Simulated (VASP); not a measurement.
VASP runs on CsPbF$_{3}$ (space group Pm-3m) share one base input (PBEsol GGA, plane waves, VASP's PBE PAW potentials (set 64)) and change the settings named in each case.

### INCAR
```
ISIF=2   ! forces and stress, cell fixed
NELM=100
ISMEAR=0   ! Gaussian
LCHARG=.False.
LMAXMIX=4   ! l cut-off of mixed one-centre charges
ALGO=Normal   ! blocked Davidson
LASPH=.True.
ENCUT=400   ! plane-wave cut-off (eV)
SIGMA=0.01
EDIFF=1E-6   ! SCF stop (eV)
GGA=PS   ! PBEsol
LWAVE=.False.
LREAL=.False.   ! projection in real space or not
PREC=Accurate
SYSTEM=CsPbF3
```

### POSCAR
```
CsPbF3
1
    4.8405900000     0.0000000000     0.0000000000
    0.0000000000     4.8405900000     0.0000000000
    0.0000000000     0.0000000000     4.8405900000
Cs Pb F
1 1 3
Direct
  0.5000000000   0.5000000000   0.5000000000
  0.0000000000   0.0000000000   0.0000000000
  0.0000000000   0.5000000000   0.0000000000
  0.5000000000   0.0000000000   0.0000000000
  0.0000000000   0.0000000000   0.5000000000
```

KPOINTS:
```
Regular mesh
0
gamma
  4 4 4
```

POTCAR, in this order: Cs_sv Pb_d F (PBE.64 set). Program: vasp_std.

```
change                                                                                                                                                  E(σ→0) (eV/atom)  pressure (GPa)  gap on the mesh (eV)
------------------------------------------------------------------------------------------------------------------------------------------------------  ----------------  --------------  --------------------
base run                                                                                                                                                         -4.6563           -5.61                  2.69
GGA removed, POTCAR Cs_sv Pb_d F (LDA.64 set)                                                                                                                    -4.9377             ___                   ___
GGA_COMPAT = .FALSE., LNONCOLLINEAR = .TRUE., LSORBIT = .TRUE., MAGMOM = 0.0 0.0 0.0 0.0 0.0 0.0 0.0 0.0 0.0 0.0 0.0 0.0 0.0 0.0 0.0, program vasp_ncl           -4.7479             ___                   ___
KPOINTS 6×6×6 Γ-centred mesh                                                                                                                                     -4.6576           -5.66                  2.69
```

Problem. Fill in the missing entries.

Solution. 
- GGA_COMPAT = .FALSE., LNONCOLLINEAR = .TRUE., LSORBIT = .TRUE., MAGMOM = 0.0 0.0 0.0 0.0 0.0 0.0 0.0 0.0 0.0 0.0 0.0 0.0 0.0 0.0 0.0, program vasp_ncl, pressure (GPa): -5.69
- GGA_COMPAT = .FALSE., LNONCOLLINEAR = .TRUE., LSORBIT = .TRUE., MAGMOM = 0.0 0.0 0.0 0.0 0.0 0.0 0.0 0.0 0.0 0.0 0.0 0.0 0.0 0.0 0.0, program vasp_ncl, gap on the mesh (eV): 1.74
- GGA removed, POTCAR Cs_sv Pb_d F (LDA.64 set), pressure (GPa): -7.84
- GGA removed, POTCAR Cs_sv Pb_d F (LDA.64 set), gap on the mesh (eV): 2.60

Energies of different potentials or functionals have different zeros.  Unless said otherwise, spin-orbit coupling is left out, though it shifts the bands of the heavy elements here. At 400 eV the pressure can carry a Pulay error.

Left out are runs that ran out of time, are held back, or changed the cell or the kind of run, fixed moments of cells without a moment, rows past the twelfth, gaps on odd meshes, pressures of charged cells and columns that move by less than the noise.

The structure comes from a computed database's CsPbF3 entry (Pm-3m); how it stands against other phases isn't given here. The cell was not relaxed at this level, its lattice was scaled by up to 2.5 %.
